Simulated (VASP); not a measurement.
Calculation: PBE GGA, VASP's PBE PAW potentials (set 64) (plane waves; VASP).

The input files of a VASP run:

### POSCAR
```
Ni3Fe
1
    3.5402536788     0.0000000000     0.0000000000
    0.0000000000     3.5402536788     0.0000000000
    0.0000000000     0.0000000000     3.5402536788
Fe Ni
1 3
Direct
  0.0000000000   0.0000000000   0.0000000000
  0.0000000000   0.5000000000   0.5000000000
  0.5000000000   0.0000000000   0.5000000000
  0.5000000000   0.5000000000   0.0000000000
```

INCAR:
```
ALGO = Normal
EDIFF = 1E-7
ENCUT = 400
GGA = PE
ICHARG = 11
ISMEAR = 0
ISPIN = 2
LASPH = T
LCHARG = F
LMAXMIX = 4
LORBIT = 11
LREAL = F
LWAVE = F
MAGMOM = 2.9 3*0.6
NELM = 100
PREC = Accurate
SIGMA = 0.05
SYSTEM = Ni3Fe
```

File KPOINTS:
```
k-points along high-symmetry lines
15
Line-mode
Reciprocal
  0.000000   0.000000   0.000000 ! GAMMA
  0.000000   0.500000   0.000000 ! X

  0.000000   0.500000   0.000000 ! X
  0.500000   0.500000   0.000000 ! M

  0.500000   0.500000   0.000000 ! M
  0.000000   0.000000   0.000000 ! GAMMA

  0.000000   0.000000   0.000000 ! GAMMA
  0.500000   0.500000   0.500000 ! R

  0.500000   0.500000   0.500000 ! R
  0.000000   0.500000   0.000000 ! X

  0.500000   0.500000   0.500000 ! R
  0.500000   0.500000   0.000000 ! M
```

POTCAR, in this order: Fe Ni (PBE.64 set). Program: vasp_std. Read from the step before: CHGCAR.

The resulting files:

File OUTCAR:
```
 ion  position               nearest neighbor table
   1  0.000  0.000  0.000-   2 2.50   3 2.50   4 2.50   2 2.50   3 2.50   2 2.50   4 2.50   2 2.50
                             3 2.50   4 2.50   3 2.50   4 2.50
   2  0.000  0.500  0.500-   1 2.50   3 2.50   4 2.50   1 2.50   4 2.50   1 2.50   3 2.50   1 2.50
                             3 2.50   4 2.50   4 2.50   3 2.50
   3  0.500  0.000  0.500-   1 2.50   2 2.50   4 2.50   1 2.50   4 2.50   2 2.50   4 2.50   4 2.50
                             1 2.50   2 2.50   1 2.50   2 2.50
   4  0.500  0.500  0.000-   1 2.50   2 2.50   3 2.50   2 2.50   3 2.50   1 2.50   3 2.50   3 2.50
                             1 2.50   2 2.50   2 2.50   1 2.50
  LATTYP: Found a simple cubic cell.
 ALAT       =     3.5402536788
 Subroutine PRICEL returns:
 Original cell was already a primitive cell.
 Subroutine GETGRP returns: Found 48 space group operations
The static configuration has the point symmetry O_h .
The dynamic configuration has the point symmetry O_h .
The overall configuration has the point symmetry O_h .
 Subroutine INISYM returns: Found 48 space group operations
   k-points           NKPTS =     90   k-points in BZ     NKDIM =     90   number of bands    NBANDS=     25
   number of dos      NEDOS =    301   number of ions     NIONS =      4
   total plane-waves  NPLWV =  13824
   dimension x,y,z NGX =    24 NGY =   24 NGZ =   24
   dimension x,y,z NGXF=    48 NGYF=   48 NGZF=   48
   ions per type =               1   3
   PREC   = accura    normal or accurate (medium, high low for compatibility)
...
```

File OSZICAR:
```
       N       E                     dE             d eps       ncg     rms          rms(c)
DAV:   1     0.208530306388E+03    0.20853E+03   -0.14995E+04  9272   0.180E+03
DAV:   2    -0.127134545876E+02   -0.22124E+03   -0.21302E+03  9096   0.336E+02
DAV:   3    -0.232122431002E+02   -0.10499E+02   -0.99592E+01  9305   0.101E+02
DAV:   4    -0.233556513730E+02   -0.14341E+00   -0.14299E+00 10208   0.114E+01
DAV:   5    -0.233598769812E+02   -0.42256E-02   -0.42250E-02 12026   0.158E+00
DAV:   6    -0.233600034375E+02   -0.12646E-03   -0.12645E-03 11157   0.240E-01
DAV:   7    -0.233600060587E+02   -0.26212E-05   -0.26197E-05 12243   0.317E-02
DAV:   8    -0.233600060957E+02   -0.37029E-07   -0.37626E-07  7368   0.370E-03
   1 F= -.23360006E+02 E0= -.23357666E+02  d E =-.468066E-02  mag=     4.7055
```

**OUTCAR**
```



 magnetization (x)

# of ion       s       p       d       tot
------------------------------------------
    1        0.011   0.005   2.885   2.900
    2       -0.020  -0.036   0.734   0.679
    3       -0.020  -0.036   0.734   0.679
    4       -0.020  -0.036   0.734   0.679
--------------------------------------------------
tot         -0.048  -0.103   5.087   4.936
```
(Selected blocks of OUTCAR.)

OUTCAR:
```
 val. band max:        8.6995541208   @ k =   0.3571   0.3571   0.3571

 cond. band min:       8.7031995772   @ k =   0.1071   0.5000   0.0000



 spin component 1

 k-point     1 :       0.0000    0.0000    0.0000
  band No.  band energies     occupation
      1      -0.4676      1.00000
      2       3.3201      1.00000
      3       3.3201      1.00000
      4       3.9929      1.00000
      5       4.0629      1.00000
      6       4.0629      1.00000
      7       4.0629      1.00000
      8       5.9344      1.00000
      9       5.9344      1.00000
     10       5.9344      1.00000
     11       6.9589      1.00000
     12       6.9589      1.00000
     13       7.7916      1.00000
     14       7.7916      1.00000
     15       7.8383      1.00000
     16       7.9137      1.00000
     17       7.9137      1.00000
     18       7.9137      1.00000
     19       8.0141      1.00000
     20       8.0141      1.00000
     21       8.0141      1.00000
     22      10.8793      0.00000
     23      10.8793      0.00000
     24      10.8793      0.00000
     25      17.5085      0.00000

 k-point     2 :       0.0000    0.0357    0.0000
  band No.  band energies     occupation
      1      -0.4510      1.00000
      2       3.3259      1.00000
      3       3.3280      1.00000
      4       3.9991      1.00000
      5       4.0679      1.00000
      6       4.0686      1.00000
      7       4.0686      1.00000
      8       5.9284      1.00000
      9       5.9388      1.00000
     10       5.9388      1.00000
     11       6.9526      1.00000
     12       6.9608      1.00000
     13       7.7841      1.00000
     14       7.7882      1.00000
     15       7.8329      1.00000
     16       7.8855      1.00000
     17       7.8855      1.00000
     18       7.9137      1.00000
     19       7.9928      1.00000
     20       7.9928      1.00000
     21       8.0141      1.00000
     22      10.7849      0.00000
...
```

The density is held fixed in this step and the k-points lie only on the band path, so its total energy and stress have no physical meaning, and its magnetic moments are not averages over the full Brillouin zone. The compound is a metal: the printed band edges are only levels next to the Fermi level on this path, not the edges of a gap.

The compound is Ni3Fe in the L1_2 structure. It was relaxed first.
